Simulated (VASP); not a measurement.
# Ba2HN in VASP: density of states with PBE

Aim: the density of states of Ba2HN with PBE.

Program: VASP 6.6.1. These are calculated values, not measurements. Logs are shortened: lines on timing, memory, paths and dates and some standing lists are left out, and cuts for length are marked.

## Step 1: The structure

The cell holds a slab with vacuum, 4 atoms: a = 4.103 Å, b = 7.355 Å, c = 14.909 Å, α = 90.00°, β = 90.00°, γ = 89.74°.

The cell was built by a generator and needn't be a form met in nature.

## Step 2: Density of states, PBE

POSCAR reads:

```
Ba2HN
1.0
   -4.1032950000      0.0000000000      0.0000000000
   -0.0338000000      7.3550960000      0.0000000000
    0.0000000000      0.0000000000    -14.9087900000
N Ba H
1 2 1
Direct
    0.6324940000      0.5760420000      0.9334660000
    0.0729240000      0.3957170000      0.8483650000
    0.6687180000      0.8419140000      0.8104710000
    0.0827520000      0.0687930000      0.9398200000
```

INCAR.step1 reads:

```
SYSTEM = Ba2HN
ALGO = Normal ; EDIFF = 1E-7
ENCUT = 520 ; GGA = PE
ISIF = 2 ; ISMEAR = -1
LASPH = .TRUE. ; LCHARG = .TRUE.
LREAL = .FALSE. ; LWAVE = .FALSE.
NBANDS = 21 ; NELM = 100
PREC = Accurate ; SIGMA = 0.1
```

KPOINTS.step1 reads:

```
Automatic mesh
0
Gamma
  5 3 1
  0.5 0.5 0
```

INCAR.step2 reads:

```
SYSTEM = Ba2HN
ALGO = Normal ; EDIFF = 1E-7
ENCUT = 520 ; GGA = PE
ICHARG = 11 ; ISIF = 2
ISMEAR = 0 ; LASPH = .TRUE.
LCHARG = .FALSE. ; LORBIT = 10
LREAL = .FALSE. ; LWAVE = .FALSE.
NEDOS = 2001 ; NELM = 100
PREC = Accurate ; SIGMA = 0.1
```

KPOINTS.step2 reads:

```
k-points
0
G
  8 5 1
  0 0 0
```

Potentials or basis: VASP PAW PBE potentials, release 64 (N, Ba_sv, H).

Started as:

```
$ cat potpaw_PBE.64/N/POTCAR potpaw_PBE.64/Ba_sv/POTCAR potpaw_PBE.64/H/POTCAR > POTCAR
$ cp INCAR.step1 INCAR
$ cp KPOINTS.step1 KPOINTS
$ mpirun -np 1 vasp_std > vasp.out
$ cp INCAR.step2 INCAR
$ cp KPOINTS.step2 KPOINTS
$ mpirun -np 1 vasp_std > vasp.out
```

OUTCAR:

```text
SYSTEM = Ba2HN
   EDIFF = 1E-7
   ENCUT = 520
   GGA = PE
   ICHARG = 11
   ISIF = 2
   ISMEAR = 0
   LASPH = .TRUE.
   LORBIT = 10
   LREAL = .FALSE.
   NELM = 100
   PREC = Accurate

 ion  position               nearest neighbor table
   1  0.632  0.576  0.933-   2 2.57   3 2.69   2 2.94
   2  0.073  0.396  0.848-   1 2.57   4 2.76   1 2.94   3 3.71   3 4.14   3 4.44
   3  0.669  0.842  0.810-   1 2.69   2 3.71   2 4.14   2 4.44
   4  0.083  0.069  0.940-   2 2.76

  LATTYP: Found a simple monoclinic cell.
 ALAT       =     4.1032950000
 B/A-ratio  =     3.6333702549
 C/A-ratio  =     1.7925042345
 COS(beta)  =    -0.0045954048

  Lattice vectors:

 A1 = (  -4.1032950000,   0.0000000000,   0.0000000000)
 A2 = (   0.0000000000,   0.0000000000, -14.9087900000)
 A3 = (   0.0338000000,  -7.3550960000,   0.0000000000)

Analysis of symmetry for initial positions (statically):
=====================================================================
 Subroutine PRICEL returns:
 Original cell was already a primitive cell.

 Routine SETGRP: Setting up the symmetry group for a
 simple monoclinic supercell.

 Subroutine GETGRP returns: Found  1 space group operations
 (whereof  1 operations were pure point group operations)
 out of a pool of  4 trial point group operations.

The static configuration has the point symmetry C_1 .

Analysis of symmetry for dynamics (positions and initial velocities):
=====================================================================
 Subroutine PRICEL returns:
 Original cell was already a primitive cell.

 Routine SETGRP: Setting up the symmetry group for a
 simple monoclinic supercell.

 Subroutine GETGRP returns: Found  1 space group operations
 (whereof  1 operations were pure point group operations)
 out of a pool of  4 trial point group operations.

The dynamic configuration has the point symmetry C_1 .

 Subroutine INISYM returns: Found  1 space group operations
 (whereof  1 operations are pure point group operations),
 and found     1 'primitive' translations

----------------------------------------------------------------------------------------

                                     Primitive cell

  volume of cell :     449.9492

  direct lattice vectors                    reciprocal lattice vectors
    -4.103295000  0.000000000  0.000000000    -0.243706582 -0.001119942  0.000000000
    -0.033800000  7.355096000  0.000000000     0.000000000  0.135960156  0.000000000
     0.000000000  0.000000000-14.908790000     0.000000000  0.000000000 -0.067074524

  length of vectors
     4.103295000  7.355173663 14.908790000     0.243709155  0.135960156  0.067074524

  position of ions in fractional coordinates (direct lattice)
     0.632494000  0.576042000  0.933466000
     0.072924000  0.395717000  0.848365000
     0.668718000  0.841914000  0.810471000
     0.082752000  0.068793000  0.939820000

  ion indices of the primitive-cell ions
   primitive index   ion index
                 1           1
                 2           2
                 3           3
                 4           4

----------------------------------------------------------------------------------------

 KPOINTS: k-points

Automatic generation of k-mesh.
 Grid dimensions read from file:
 generate k-points for:    8    5    1

 Generating k-lattice:

  Cartesian coordinates                     Fractional coordinates (reciprocal lattice)
    -0.030463323 -0.000139993  0.000000000     0.125000000  0.000000000  0.000000000
     0.000000000  0.027192031  0.000000000     0.000000000  0.200000000  0.000000000
     0.000000000  0.000000000 -0.067074524     0.000000000  0.000000000  1.000000000

  Length of vectors
     0.030463644  0.027192031  0.067074524

  Shift w.r.t. Gamma in fractional coordinates (k-lattice)
     0.000000000  0.000000000  0.000000000

 Subroutine IBZKPT returns following result:
 ===========================================

 Found     21 irreducible k-points:

 Following reciprocal coordinates:
            Coordinates               Weight
  0.000000  0.000000  0.000000      1.000000
  0.125000 -0.000000  0.000000      2.000000
  0.250000 -0.000000  0.000000      2.000000
  0.375000 -0.000000  0.000000      2.000000
  0.500000 -0.000000  0.000000      1.000000
  0.000000  0.200000  0.000000      2.000000
[... 13 lines left out ...]
 -0.250000  0.400000  0.000000      2.000000
 -0.125000  0.400000  0.000000      2.000000
   k-points           NKPTS =     21   k-points in BZ     NKDIM =     21   number of bands    NBANDS=     17
   number of dos      NEDOS =   2001   number of ions     NIONS =      4
   total plane-waves  NPLWV = 200704
   dimension x,y,z NGX =    32 NGY =   56 NGZ =  112
   dimension x,y,z NGXF=    64 NGYF=  112 NGZF=  224
   ions per type =               1   2   1
   NGX,Y,Z   is equivalent  to a cutoff of  12.96, 12.66, 12.49 a.u.
   NGXF,Y,Z  is equivalent  to a cutoff of  25.93, 25.31, 24.98 a.u.
 SYSTEM =  Ba2HN
   PREC   = accura    normal or accurate (medium, high low for compatibility)
   ISTART =      0    job   : 0-new  1-cont  2-samecut
   ICHARG =     11    charge: 1-file 2-atom 10-const
   ISPIN  =      1    spin polarized calculation?
   LNONCOLLINEAR =      F non collinear calculations
   LSORBIT =      F    spin-orbit coupling
   LASPH  =      T    aspherical Exc in radial PAW
   ENCUT  =  520.0 eV  38.22 Ry    6.18 a.u.   7.63 13.68 27.72*2*pi/ulx,y,z
   NELM   =    100;   NELMIN=  2; NELMDL=  0     # of ELM steps
   EDIFF  = 0.1E-06   stopping-criterion for ELM
   LREAL  =      F    real-space projection
   EDIFFG = 0.1E-05   stopping-criterion for IOM
   NSW    =      0    number of steps for IOM
   IBRION =     -1    ionic relax: 0-MD 1-quasi-New 2-CG
   NFREE  =      0    steps in history (QN), initial steepest desc. (CG)
   ISIF   =      2    stress and relaxation
   ISYM   =      2    0-nonsym 1-usesym 2-fastsym
   POTIM  = 0.5000    time-step for ionic-motion
   TEBEG  =    0.0;   TEEND  =   0.0 temperature during run
   PSTRESS=    0.0 pullay stress
   NELECT =      26.0000    total number of electrons
   NUPDOWN=      -1.0000    fix difference up-down
   EMIN   =  10.00;   EMAX   =-10.00  energy-range for DOS
   EFERMI =   0.00;   METHOD = LEGACY
   ISMEAR =     0;   SIGMA  =   0.10  broadening in eV -4-tet -1-fermi 0-gaus
   EFERMI_NEDOS =   21; number of points for ismear=-14 and -15
   IALGO  =     38    algorithm
   IMIX   =      4    mixing-type and parameters
     AMIX     =   0.40;   BMIX     =  1.00
     AMIX_MAG =   1.60;   BMIX_MAG =  1.00
  volume/ion in A,a.u.               =     112.49       759.10
  Fermi-wavevector in a.u.,A,eV,Ry     =   0.632914  1.196034  5.450226  0.400580
  Thomas-Fermi vector in A             =   1.696392
   LORBIT       =     10    0 simple, 1 ext, 2 COOP (PROOUT), +10 PAW based schemes
   GGA     = PE    functional components
   LHFCALC =     F    Hartree Fock is set to
   AEXX    =    0.0000 exact exchange contribution
   IVDW    =     0    specifies the selected vdW correction
   LEPSILON=     F    determine dielectric tensor
   LRPA    =     F    only Hartree local field effects (RPA)
 non-spin polarized calculation
 Gauss-broadening in eV      SIGMA  =   0.10
  energy-cutoff  :      520.00
  volume of cell :      449.95
 maximum number of plane-waves:     12175

 number of electron      26.0000000 magnetization

 Free energy of the ion-electron system (eV)
  ---------------------------------------------------
  ext. energy  EPLUGINS =         0.00000000
  ---------------------------------------------------
  free energy    TOTEN  =       -12.63422431 eV

  energy without entropy =      -12.60264476  energy(sigma->0) =      -12.61843454

 E-fermi :  -2.6594     XC(G=0):  -3.0865

 val. band max:       -2.6616986604   @ k =   0.1250   0.4000   0.0000
 cond. band min:      -2.6478108654   @ k =   0.0000   0.2000   0.0000
 fundamental gap:      0.0138877949
 Fermi energy:        -2.6593697304

 k-point     1 :       0.0000    0.0000    0.0000
  band No.  band energies     occupation
      1     -31.1915      2.00000
      2     -30.1850      2.00000
      3     -16.6868      2.00000
      4     -16.4273      2.00000
      5     -16.2386      2.00000
      6     -15.6208      2.00000
[... 9 lines left out ...]
     16      -1.2089      0.00000
     17      -0.6674      0.00000

 k-point     2 :       0.1250   -0.0000    0.0000
  band No.  band energies     occupation
      1     -31.1856      2.00000
      2     -30.1791      2.00000
      3     -16.6746      2.00000
      4     -16.4226      2.00000
      5     -16.3143      2.00000
      6     -15.6086      2.00000
[... 9 lines left out ...]
     16      -1.1987      0.00000
     17      -0.6173      0.00000

 k-point     3 :       0.2500   -0.0000    0.0000
  band No.  band energies     occupation
      1     -31.1713      2.00000
      2     -30.1645      2.00000
      3     -16.6606      2.00000
      4     -16.5099      2.00000
      5     -16.3807      2.00000
      6     -15.6174      2.00000
[... 332 lines left out ...]
 k-point    20 :      -0.2500    0.4000    0.0000
  band No.  band energies     occupation
      1     -31.1709      2.00000
      2     -30.1651      2.00000
      3     -16.6415      2.00000
      4     -16.5098      2.00000
      5     -16.3824      2.00000
      6     -15.6198      2.00000
[... 9 lines left out ...]
     16      -0.9001      0.00000
     17      -0.6458      0.00000

 k-point    21 :      -0.1250    0.4000    0.0000
  band No.  band energies     occupation
      1     -31.1851      2.00000
      2     -30.1799      2.00000
      3     -16.6176      2.00000
      4     -16.4232      2.00000
      5     -16.3175      2.00000
      6     -15.6297      2.00000
[... 9 lines left out ...]
     16      -1.2764      0.00000
     17      -0.6063      0.00000

------------------------ aborting loop because EDIFF is reached ----------------------------------------

  FORCE on cell =-STRESS in cart. coord.  units (eV):
  Direction    XX          YY          ZZ          XY          YZ          ZX
  --------------------------------------------------------------------------------------
  -------------------------------------------------------------------------------------
  Total        1.1147988      0.1459943     -5.8032032      0.2687181      0.1400967      0.1237576
  in kB        3.9695711      0.5198558    -20.6640229      0.9568505      0.4988558      0.4406757
  external PRESSURE =      -5.3915320 kB  Pullay stress =       0.0000000 kB

 VOLUME and BASIS-vectors are now :
 -----------------------------------------------------------------------------
  energy-cutoff  :      520.00
  volume of cell :      449.95
      direct lattice vectors                 reciprocal lattice vectors
    -4.103295000  0.000000000  0.000000000    -0.243706582 -0.001119942  0.000000000
    -0.033800000  7.355096000  0.000000000     0.000000000  0.135960156  0.000000000
     0.000000000  0.000000000-14.908790000     0.000000000  0.000000000 -0.067074524

 POSITION                                       TOTAL-FORCE (eV/Angst)
 -----------------------------------------------------------------------------------
     -2.61478      4.23684    -13.91685         0.091943      0.055905      3.257605
     -0.31260      2.91054    -12.64810        -0.252687     -0.022284     -2.111414
     -2.77240      6.19236    -12.08314         0.134985      0.063492     -2.359328
     -0.34188      0.50598    -14.01158         0.025759     -0.097112      1.213136
 -----------------------------------------------------------------------------------
    total drift:                                0.026164      0.002631     -0.185239

  FREE ENERGIE OF THE ION-ELECTRON SYSTEM (eV)
  ---------------------------------------------------
  free  energy   TOTEN  =       -12.6342243120 eV

  energy  without entropy=      -12.6026447617  energy(sigma->0) =      -12.61843454

 total charge

# of ion       s       p       d       tot
------------------------------------------
    1        1.310   2.170   0.000   3.479
    2        2.036   5.536   0.415   7.987
    3        2.041   5.534   0.348   7.923
    4        0.448   0.001   0.000   0.448
--------------------------------------------------
tot          5.835  13.241   0.763  19.839
```

Run time: 2.8 min. Hardware: 1 thread of Intel Xeon 6975P-C (Granite Rapids), shared host; peak memory 0.53 GiB.

What came out:

```yaml
Valence_electrons_inside_the_program's_atomic_spheres: N 3.48; Ba 7.99, 7.92; H 0.45
```

States per cell in windows of 0.5 eV (zero at the Fermi level; states under -8 eV left out):
| from (eV) | total | N1_p | Ba3_d | Ba2_d | H4_s | Ba2_p | Ba3_p |
| --- | --- | --- | --- | --- | --- | --- | --- |
| -8.0 | 0.00 | 0.00 | 0.00 | 0.00 | 0.00 | 0.00 | 0.00 |
| -7.5 | 0.00 | 0.00 | 0.00 | 0.00 | 0.00 | 0.00 | 0.00 |
| -7.0 | 0.00 | 0.00 | 0.00 | 0.00 | 0.00 | 0.00 | 0.00 |
| -6.5 | 0.00 | 0.00 | 0.00 | 0.00 | 0.00 | 0.00 | 0.00 |
| -6.0 | 0.00 | 0.00 | 0.00 | 0.00 | 0.00 | 0.00 | 0.00 |
| -5.5 | 0.00 | 0.00 | 0.00 | 0.00 | 0.00 | 0.00 | 0.00 |
| -5.0 | 0.00 | 0.00 | 0.00 | 0.00 | 0.00 | 0.00 | 0.00 |
| -4.5 | 0.00 | 0.00 | 0.00 | 0.00 | 0.00 | 0.00 | 0.00 |
| -4.0 | 0.00 | 0.00 | 0.00 | 0.00 | 0.00 | 0.00 | 0.00 |
| -3.5 | 0.00 | 0.00 | 0.00 | 0.00 | 0.00 | 0.00 | 0.00 |
| -3.0 | 0.00 | 0.00 | 0.00 | 0.00 | 0.00 | 0.00 | 0.00 |
| -2.5 | 0.00 | 0.00 | 0.00 | 0.00 | 0.00 | 0.00 | 0.00 |
| -2.0 | 0.47 | 0.00 | 0.01 | 0.01 | 0.07 | 0.00 | 0.00 |
| -1.5 | 1.50 | 0.02 | 0.05 | 0.03 | 0.30 | 0.01 | 0.01 |
| -1.0 | 1.73 | 0.54 | 0.08 | 0.11 | 0.03 | 0.01 | 0.01 |
| -0.5 | 4.15 | 1.54 | 0.20 | 0.23 | 0.04 | 0.04 | 0.02 |
| 0.0 | 1.41 | 0.25 | 0.09 | 0.05 | 0.03 | 0.02 | 0.02 |
| 0.5 | 1.34 | 0.08 | 0.18 | 0.03 | 0.01 | 0.02 | 0.02 |
| 1.0 | 2.29 | 0.11 | 0.35 | 0.12 | 0.01 | 0.04 | 0.04 |
| 1.5 | 1.64 | 0.07 | 0.29 | 0.13 | 0.01 | 0.02 | 0.02 |
| 2.0 | 1.45 | 0.07 | 0.24 | 0.14 | 0.01 | 0.02 | 0.02 |
| 2.5 | 0.02 | 0.00 | 0.00 | 0.00 | 0.00 | 0.00 | 0.00 |

Spin-orbit coupling is left out, which matters for the levels of Ba.
